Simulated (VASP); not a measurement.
# Cu5C2 in VASP: further runs, part 2 of 2

VASP 6.6.1. Earlier steps stand in the parts before.

## 3. Relaxation of the atoms, vdW-DF-cx

INCAR

```
  PREC = Accurate
  ENCUT = 450
  EDIFF = 1E-6
  ISMEAR = 0
  SIGMA = 0.1
  LREAL = F
  LASPH = T
  NELM = 80
  ALGO = Fast
  ISIF = 2
  LWAVE = F
  LCHARG = F
  GGA = CX
  LUSE_VDW = T
  AGGAC = 0.0
  IBRION = 2
  NSW = 40
  EDIFFG = -0.02
```

KPOINTS

```
Automatic mesh
0
Gamma
  14 14 1
```

POSCAR

```
Cu5C2
1.0
    2.4600000000      0.0000000000      0.0000000000
    1.2300000000      2.1304224933      0.0000000000
    0.0000000000      0.0000000000     30.0000000000
Cu C
5 2
Direct
    0.6666666667      0.6666666667      0.1333333333
    0.3333333333      0.3333333333      0.2029040408
    0.0000000000      0.0000000000      0.2724747482
    0.6666666667      0.6666666667      0.3420454556
    0.3333333333      0.3333333333      0.4116161631
    0.3333333333      0.3333333333      0.5182828297
    0.0000000000      0.0000000000      0.5182828297
```

Potentials or basis: VASP PAW PBE potentials, release 64 (Cu, C).

The run is started by

```console
> cat potpaw_PBE.64/Cu/POTCAR potpaw_PBE.64/C/POTCAR > POTCAR
> mpirun -np 1 vasp_std > vasp.out
```

OUTCAR:

```text
PREC = Accurate
   ENCUT = 450
   EDIFF = 1E-6
   ISMEAR = 0
   LREAL = F
   LASPH = T
   NELM = 80
   ISIF = 2
   GGA = CX
   IBRION = 2
   NSW = 40
   EDIFFG = -0.02

 ion  position               nearest neighbor table
   1  0.667  0.667  0.133-   2 2.52   2 2.52   2 2.52
   2  0.333  0.333  0.203-   3 2.52   3 2.52   3 2.52   1 2.52   1 2.52   1 2.52
   3  0.000  0.000  0.272-   2 2.52   4 2.52   2 2.52   4 2.52   2 2.52   4 2.52
   4  0.667  0.667  0.342-   3 2.52   3 2.52   3 2.52   5 2.52   5 2.52   5 2.52
   5  0.333  0.333  0.412-   4 2.52   4 2.52   4 2.52
   6  0.333  0.333  0.518-   7 1.42   7 1.42   7 1.42
   7  0.000  0.000  0.518-   6 1.42   6 1.42   6 1.42

  LATTYP: Found a hexagonal cell.
 ALAT       =     2.4600000000
 C/A-ratio  =    12.1951219513

  Lattice vectors:

 A1 = (  -1.2300000000,  -2.1304224933,   0.0000000000)
 A2 = (   2.4600000000,   0.0000000000,   0.0000000000)
 A3 = (   0.0000000000,   0.0000000000,  30.0000000000)

Analysis of symmetry for initial positions (statically):
=====================================================================
 Subroutine PRICEL returns:
 Original cell was already a primitive cell.

 Routine SETGRP: Setting up the symmetry group for a
 hexagonal supercell.

 Subroutine GETGRP returns: Found  6 space group operations
 (whereof  6 operations were pure point group operations)
 out of a pool of 24 trial point group operations.

The static configuration has the point symmetry C_3v.

Analysis of symmetry for dynamics (positions and initial velocities):
=====================================================================
 Subroutine PRICEL returns:
 Original cell was already a primitive cell.

 Routine SETGRP: Setting up the symmetry group for a
 hexagonal supercell.

 Subroutine GETGRP returns: Found  6 space group operations
 (whereof  6 operations were pure point group operations)
 out of a pool of 24 trial point group operations.

The dynamic configuration has the point symmetry C_3v.

 Subroutine INISYM returns: Found  6 space group operations
[... 128 lines left out ...]
  Fermi-wavevector in a.u.,A,eV,Ry     =   1.206927  2.280761 19.819234  1.456673
  Thomas-Fermi vector in A             =   2.342580
   LORBIT       =      0    0 simple, 1 ext, 2 COOP (PROOUT), +10 PAW based schemes
   GGA     = CX    functional components
   LHFCALC =     F    Hartree Fock is set to
   AEXX    =    0.0000 exact exchange contribution
   IVDW_NL    =     1    kernel type
   BPARAM     = 6.3000
   IVDW    =     0    specifies the selected vdW correction
   LEPSILON=     F    determine dielectric tensor
   LRPA    =     F    only Hartree local field effects (RPA)
 conjugate gradient relaxation of ions
 non-spin polarized calculation
 RMM-DIIS sequential band-by-band and
 Gauss-broadening in eV      SIGMA  =   0.10
  energy-cutoff  :      450.00
  volume of cell :      157.23
 maximum number of plane-waves:      3469
 NGX is ok and might be reduce to    18
   NGX =  9   NGY =  9   NGZ =103

--------------------------------------- Ionic step        1  -------------------------------------------

 number of electron      62.9999966 magnetization

 Free energy of the ion-electron system (eV)
  ---------------------------------------------------
  ext. energy  EPLUGINS =         0.00000000
  ---------------------------------------------------
  free energy    TOTEN  =       -20.26235504 eV

  energy without entropy =      -20.25259196  energy(sigma->0) =      -20.25747350

------------------------ aborting loop because EDIFF is reached ----------------------------------------

  FORCE on cell =-STRESS in cart. coord.  units (eV):
  Direction    XX          YY          ZZ          XY          YZ          ZX
  --------------------------------------------------------------------------------------
  -------------------------------------------------------------------------------------
  Total        2.6973931      2.6973931      0.0851592      0.0000000      0.0000000      0.0000000
  in kB       27.4873409     27.4873409      0.8678009      0.0000000      0.0000000      0.0000000
  external PRESSURE =      18.6141609 kB  Pullay stress =       0.0000000 kB
[... 112 lines left out ...]
  energy  without entropy=      -20.2695154096  energy(sigma->0) =      -20.27459306

Total vdW correction in eV:     11.7100484

[... ionic steps 4 to 7 ...]

--------------------------------------- Ionic step        8  -------------------------------------------

 number of electron      62.9999966 magnetization

------------------------ aborting loop because EDIFF is reached ----------------------------------------
[... 81 lines left out ...]
--------------------------------------- Ionic step       10  -------------------------------------------

 number of electron      62.9999965 magnetization

 Free energy of the ion-electron system (eV)
  ---------------------------------------------------
  ext. energy  EPLUGINS =         0.00000000
  ---------------------------------------------------
  free energy    TOTEN  =       -20.28019439 eV

  energy without entropy =      -20.27008395  energy(sigma->0) =      -20.27513917

 E-fermi :   0.9458     XC(G=0):  -7.1012

 val. band max:        0.9408392209   @ k =   0.5000   0.2143   0.0000
 cond. band min:       1.0548015086   @ k =   0.4286   0.0000   0.0000
 fundamental gap:      0.1139622878
 Fermi energy:         0.9458200291

 k-point     1 :       0.0000    0.0000    0.0000
  band No.  band energies     occupation
      1     -18.8208      2.00000
      2      -8.6372      2.00000
      3      -7.7932      2.00000
      4      -7.1355      2.00000
      5      -6.3463      2.00000
      6      -5.1506      2.00000
[... 987 lines left out ...]
  energy  without entropy=      -20.2700839471  energy(sigma->0) =      -20.27513917

Total vdW correction in eV:     11.7180978

 reached required accuracy - stopping structural energy minimisation
```

CONTCAR:

```text
Cu5C2
   1.00000000000000
     2.4600000000000000    0.0000000000000000    0.0000000000000000
     1.2300000000000000    2.1304224933000002    0.0000000000000000
     0.0000000000000000    0.0000000000000000   30.0000000000000000
  Cu              C
     5     2
Direct
     0.6666666667000030    0.6666666667000030    0.1325618503629434
     0.3333333332999970    0.3333333332999970    0.2026100287159724
     0.0000000000000000    0.0000000000000000    0.2725188361452978
     0.6666666667000030    0.6666666667000030    0.3422545924671031
     0.3333333332999970    0.3333333332999970    0.4120271375756340
     0.3333333332999970    0.3333333332999970    0.5184785057577791
     0.0000000000000000    0.0000000000000000    0.5184884493752664

  0.00000000E+00  0.00000000E+00  0.00000000E+00
  0.00000000E+00  0.00000000E+00  0.00000000E+00
  0.00000000E+00  0.00000000E+00  0.00000000E+00
  0.00000000E+00  0.00000000E+00  0.00000000E+00
  0.00000000E+00  0.00000000E+00  0.00000000E+00
  0.00000000E+00  0.00000000E+00  0.00000000E+00
  0.00000000E+00  0.00000000E+00  0.00000000E+00
```

Wall time 31 min (1 thread of Intel Xeon Platinum 8488C (Sapphire Rapids), shared host); peak memory 0.66 GiB.

What came out:

```yaml
Free_energy: -20.2802 eV
Energy_gained_by_relaxing: 2.5 meV/atom
Ionic_steps: 10
Largest_force_after_relaxing: 0.020 eV/Å
Band_gap_on_the_k_mesh: none (metal or under the smearing width)
```

Forces on the atoms (eV/Å):
```
Cu   0.000  0.000  0.008
Cu   0.000  0.000 -0.013
Cu   0.000  0.000 -0.018
Cu   0.000  0.000  0.006
Cu   0.000  0.000 -0.001
C    0.000  0.000 -0.002
C    0.000  0.000  0.020
```

The path:
```
step  energy change (eV)  largest force (eV/Å)  pressure (GPa)
   1              0.0000                0.0534            1.86
   2             -0.0172                0.0348            1.85
   3             -0.0173                0.0411            1.77
   4             -0.0174                0.0243            1.79
   5             -0.0176                0.0673            1.75
   6             -0.0176                0.0464            1.76
   7             -0.0176                0.0422            1.75
   8             -0.0178                0.0294            1.70
   9             -0.0178                0.0252            1.60
  10             -0.0178                0.0199            1.66
```

Final structure:
```
Cu C
1.0
     2.46000    0.00000    0.00000
     1.23000    2.13042    0.00000
     0.00000    0.00000   30.00000
Cu C
5 2
Cartesian
  2.4600 1.4203 3.9769
  1.2300 0.7101 6.0783
  0.0000 0.0000 8.1756
  2.4600 1.4203 10.2676
  1.2300 0.7101 12.3608
  1.2300 0.7101 15.5544
  0.0000 0.0000 15.5547
```

Caveat: the cutoff is under 1.25 times the usual one of these potentials, so pressure, stress and relaxed cells hold a basis-set (Pulay) error; the PAW data sets were made with another functional, which shifts forces and pressure a little.

## 4. Relaxation of the atoms, LDA

INCAR

```
SYSTEM = Cu5C2
PREC = Accurate ; ENCUT = 450
EDIFF = 1E-6 ; ISMEAR = 0
SIGMA = 0.1 ; LREAL = .FALSE.
LASPH = .TRUE. ; NELM = 60
ALGO = Normal ; ISIF = 2
LWAVE = .FALSE. ; LCHARG = .FALSE.
GGA = CA ; IBRION = 2
NSW = 60 ; EDIFFG = -0.02
```

KPOINTS

```
regular mesh
0
G
  14 14 1
  0 0 0
```

POSCAR is that of step 3.

Potentials or basis: VASP PAW LDA potentials, release 64 (Cu, C).

The run is started by

```console
> cat potpaw_LDA.64/Cu/POTCAR potpaw_LDA.64/C/POTCAR > POTCAR
> mpirun -np 1 vasp_std > vasp.out
```

OUTCAR:

```text
SYSTEM = Cu5C2
   PREC = Accurate
   ENCUT = 450
   EDIFF = 1E-6
   ISMEAR = 0
   LREAL = .FALSE.
   LASPH = .TRUE.
   NELM = 60
   ISIF = 2
   GGA = CA
   IBRION = 2
   NSW = 60
   EDIFFG = -0.02

 ion  position               nearest neighbor table
   1  0.667  0.667  0.133-   2 2.52   2 2.52   2 2.52
   2  0.333  0.333  0.203-   3 2.52   3 2.52   3 2.52   1 2.52   1 2.52   1 2.52
   3  0.000  0.000  0.272-   2 2.52   4 2.52   2 2.52   4 2.52   2 2.52   4 2.52
   4  0.667  0.667  0.342-   3 2.52   3 2.52   3 2.52   5 2.52   5 2.52   5 2.52
   5  0.333  0.333  0.412-   4 2.52   4 2.52   4 2.52
   6  0.333  0.333  0.518-   7 1.42   7 1.42   7 1.42
   7  0.000  0.000  0.518-   6 1.42   6 1.42   6 1.42

  LATTYP: Found a hexagonal cell.
 ALAT       =     2.4600000000
 C/A-ratio  =    12.1951219513

  Lattice vectors:

 A1 = (  -1.2300000000,  -2.1304224933,   0.0000000000)
 A2 = (   2.4600000000,   0.0000000000,   0.0000000000)
[... 308 lines left out ...]

[... ionic steps 4 to 11 ...]

--------------------------------------- Ionic step       12  -------------------------------------------

 number of electron      62.9999961 magnetization

------------------------ aborting loop because EDIFF is reached ----------------------------------------
[... 77 lines left out ...]
--------------------------------------- Ionic step       14  -------------------------------------------

 number of electron      62.9999959 magnetization

 Free energy of the ion-electron system (eV)
  ---------------------------------------------------
  ext. energy  EPLUGINS =         0.00000000
  ---------------------------------------------------
  free energy    TOTEN  =       -42.60117203 eV

  energy without entropy =      -42.59237817  energy(sigma->0) =      -42.59677510

 E-fermi :   0.7965     XC(G=0):  -6.4536

 val. band max:        0.7476831846   @ k =   0.5000   0.2143   0.0000
 cond. band min:       0.8117493799   @ k =   0.1429   0.0000   0.0000
 fundamental gap:      0.0640661953
 Fermi energy:         0.7964872803

 k-point     1 :       0.0000    0.0000    0.0000
  band No.  band energies     occupation
      1     -18.6824      2.00000
      2      -8.9438      2.00000
      3      -8.0573      2.00000
      4      -7.1882      2.00000
      5      -6.5601      2.00000
      6      -5.3487      2.00000
[... 983 lines left out ...]
  FREE ENERGIE OF THE ION-ELECTRON SYSTEM (eV)
  ---------------------------------------------------
  free  energy   TOTEN  =       -42.6011720344 eV

  energy  without entropy=      -42.5923781666  energy(sigma->0) =      -42.59677510

 reached required accuracy - stopping structural energy minimisation
```

It took 19 min on 1 thread of Intel Xeon Platinum 8259CL at 2.50GHz (Skylake/Cascade Lake), shared host; peak memory 0.26 GiB.

Results:

```
Free energy                  : -42.6012 eV
Energy gained by relaxing    : 3.3 meV/atom
Ionic steps                  : 14
Largest force after relaxing : 0.017 eV/Å
Band gap on the k mesh       : none (metal or under the smearing width)
```

Forces on the atoms (eV/Å):
```
Cu   0.000  0.000  0.004
Cu   0.000  0.000  0.015
Cu   0.000  0.000  0.003
Cu   0.000  0.000 -0.011
Cu   0.000  0.000  0.002
C    0.000  0.000  0.004
C    0.000  0.000 -0.017
```

The path:
| step | energy change (eV) | largest force (eV/Å) | pressure (GPa) |
| --- | --- | --- | --- |
| 1 | 0.0000 | 0.2447 | -1.75 |
| 2 | -0.0049 | 0.1918 | -1.64 |
| 3 | -0.0117 | 0.1761 | -1.26 |
| 4 | -0.0120 | 0.2108 | -1.20 |
| 5 | -0.0157 | 0.1849 | -1.09 |
| 6 | -0.0181 | 0.1842 | -0.95 |
| 7 | -0.0218 | 0.0748 | -0.81 |
| 8 | -0.0227 | 0.0769 | -0.75 |
| 9 | -0.0227 | 0.0841 | -0.74 |
| 10 | -0.0230 | 0.0336 | -0.71 |
| 11 | -0.0230 | 0.0335 | -0.68 |
| 12 | -0.0231 | 0.0233 | -0.69 |
| 13 | -0.0232 | 0.0315 | -0.67 |
| 14 | -0.0232 | 0.0175 | -0.66 |

Final structure:
```xyz
7
Lattice="2.4600 0.0000 0.0000 1.2300 2.1304 0.0000 0.0000 0.0000 30.0000" Properties=species:S:1:pos:R:3 pbc="T T T"
Cu    2.4600    1.4203    4.0937
Cu    1.2300    0.7101    6.1300
Cu    0.0000    0.0000    8.1744
Cu    2.4600    1.4203   10.2185
Cu    1.2300    0.7101   12.2553
C     1.2300    0.7101   15.5474
C     0.0000    0.0000   15.5488
```

Levels at points of the mesh, in eV from the Fermi level:
```
           k point  band 30  band 31  band 32  band 33  band 34  band 35
(0.00, 0.00, 0.00)    -1.77    -1.77    -1.68    -1.68    -1.11    -0.48
(0.50, 0.00, 0.00)    -0.45     0.52     1.14     1.40     1.60     1.78
```

Caveat: the cutoff is under 1.25 times the usual one of these potentials, so pressure, stress and relaxed cells hold a basis-set (Pulay) error.

## 5. Relaxation of the atoms, optB86b-vdW

INCAR

```
SYSTEM = Cu5C2
  PREC = Accurate
  ENCUT = 450
  EDIFF = 1E-7
  ISMEAR = 0
  SIGMA = 0.1
  LREAL = .False.
  LASPH = .True.
  NELM = 60
  ALGO = Fast
  ISIF = 2
  LWAVE = .False.
  LCHARG = .False.
  GGA = MK
  LUSE_VDW = .True.
  AGGAC = 0.0
  PARAM1 = 0.1234
  PARAM2 = 1.0
  IBRION = 2
  NSW = 60
  EDIFFG = -0.01
```

KPOINTS

```
Automatic mesh
0
Gamma
  14 14 1
  0 0 0
```

POSCAR is that of step 4.

Potentials or basis: VASP PAW PBE potentials, release 64 (Cu, C).

The run is started by

```console
> cat potpaw_PBE.64/Cu/POTCAR potpaw_PBE.64/C/POTCAR > POTCAR
> mpirun -np 1 vasp_std > vasp.out
```

It took 66 min on 1 thread of AMD EPYC 9R45 (Zen 5), shared host; peak memory 0.64 GiB.

It converged, with:

* Free energy: -19.6908 eV
* Energy gained by relaxing: 4.1 meV/atom
* Ionic steps: 33
* Largest force after relaxing: 0.009 eV/Å
* Band gap on the k mesh: none (metal or under the smearing width)

Forces in eV/Å, atoms in the order of the input:
```
Cu   0.000  0.000  0.001
Cu   0.000  0.000  0.006
Cu   0.000  0.000  0.004
Cu   0.000  0.000 -0.009
Cu   0.000  0.000  0.002
C    0.000  0.000 -0.001
C    0.000  0.000 -0.003
```

The path:
| step | energy change (eV) | largest force (eV/Å) | pressure (GPa) |
| --- | --- | --- | --- |
| 1 | 0.0000 | 0.1457 | 2.79 |
| 2 | -0.0185 | 0.1113 | 2.73 |
| 3 | -0.0203 | 0.1153 | 2.54 |
| 4 | -0.0213 | 0.1045 | 2.48 |
| 5 | -0.0220 | 0.1134 | 2.41 |
| 6 | -0.0231 | 0.0649 | 2.36 |
| 7 | -0.0238 | 0.0829 | 2.26 |
| 8 | -0.0238 | 0.0705 | 2.27 |
| 9 | -0.0241 | 0.0355 | 2.24 |
| 10 | -0.0241 | 0.0773 | 2.17 |
| 11 | -0.0241 | 0.0535 | 2.20 |
| 12 | -0.0244 | 0.0395 | 2.16 |
| 13 | -0.0248 | 0.0476 | 2.05 |
| 14 | -0.0251 | 0.0480 | 2.02 |
| 15 | -0.0252 | 0.0961 | 2.01 |
| 16 | -0.0254 | 0.0910 | 2.01 |
| 17 | -0.0258 | 0.0767 | 2.00 |
| 18 | -0.0264 | 0.0548 | 1.97 |
| 19 | -0.0272 | 0.0589 | 1.93 |
| 20 | -0.0268 | 0.1260 | 1.85 |
| 21 | -0.0273 | 0.0622 | 1.90 |
| 22 | -0.0277 | 0.0509 | 1.89 |
| 23 | -0.0280 | 0.0355 | 1.89 |
| 24 | -0.0281 | 0.0335 | 1.88 |
| 25 | -0.0282 | 0.0199 | 1.90 |
| 26 | -0.0282 | 0.0196 | 1.90 |
| 27 | -0.0282 | 0.0152 | 1.92 |
| 28 | -0.0283 | 0.0184 | 1.93 |
| 29 | -0.0283 | 0.0510 | 1.98 |
| 30 | -0.0283 | 0.0245 | 1.93 |
| 31 | -0.0283 | 0.0195 | 1.95 |
| 32 | -0.0284 | 0.0134 | 1.97 |
| 33 | -0.0284 | 0.0092 | 1.97 |

Final structure:
```cif
data_structure
_symmetry_space_group_name_H-M 'P 1'
_symmetry_Int_Tables_number 1
_cell_length_a 2.4600
_cell_length_b 2.4600
_cell_length_c 30.0000
_cell_angle_alpha 90.000
_cell_angle_beta 90.000
_cell_angle_gamma 60.000
_cell_volume 157.23
loop_
_atom_site_label
_atom_site_type_symbol
_atom_site_fract_x
_atom_site_fract_y
_atom_site_fract_z
_atom_site_occupancy
Cu1 Cu 0.66667 0.66667 0.12911 1
Cu2 Cu 0.33333 0.33333 0.19979 1
Cu3 Cu 0.00000 0.00000 0.27043 1
Cu4 Cu 0.66667 0.66667 0.34107 1
Cu5 Cu 0.33333 0.33333 0.41172 1
C1 C 0.33333 0.33333 0.52340 1
C2 C 0.00000 0.00000 0.52342 1
```

Levels at points of the mesh, in eV from the Fermi level:
```tsv
k point	band 29	band 30	band 31	band 32	band 33	band 34	band 35	band 36
(0.00, 0.00, 0.00)	-1.97	-1.73	-1.73	-1.68	-1.68	-1.18	-0.59	3.14
(0.50, 0.00, 0.00)	-1.30	-0.32	0.59	1.21	1.48	1.65	1.88	4.66
```

Caveat: the cutoff is under 1.25 times the usual one of these potentials, so pressure, stress and relaxed cells hold a basis-set (Pulay) error; the PAW data sets were made with another functional, which shifts forces and pressure a little.

## 6. The runs side by side

| level | potentials or basis | gap on the mesh (eV) | largest force (eV/Å) |
| --- | --- | --- | --- |
| PBE+D3(BJ) | VASP PAW PBE potentials, release 64 (Cu, C) | none | 0.01 |
| vdW-DF-cx | VASP PAW PBE potentials, release 64 (Cu, C) | none | 0.02 |
| LDA | VASP PAW LDA potentials, release 64 (Cu, C) | none | 0.02 |
| optB86b-vdW | VASP PAW PBE potentials, release 64 (Cu, C) | none | 0.01 |

Alike in all rows: task relaxation of the atoms; no spin polarisation; cell atoms relaxed; k mesh 14 × 14 × 1; cutoff (eV) 450; smearing gaussian 0.1 eV.

Caveats: the cutoff is under 1.25 times the usual one of these potentials, so pressure, stress and relaxed cells hold a basis-set (Pulay) error; the PAW data sets were made with another functional, which shifts forces and pressure a little (some runs).

Absolute energies hang on the potentials; compare differences alone.
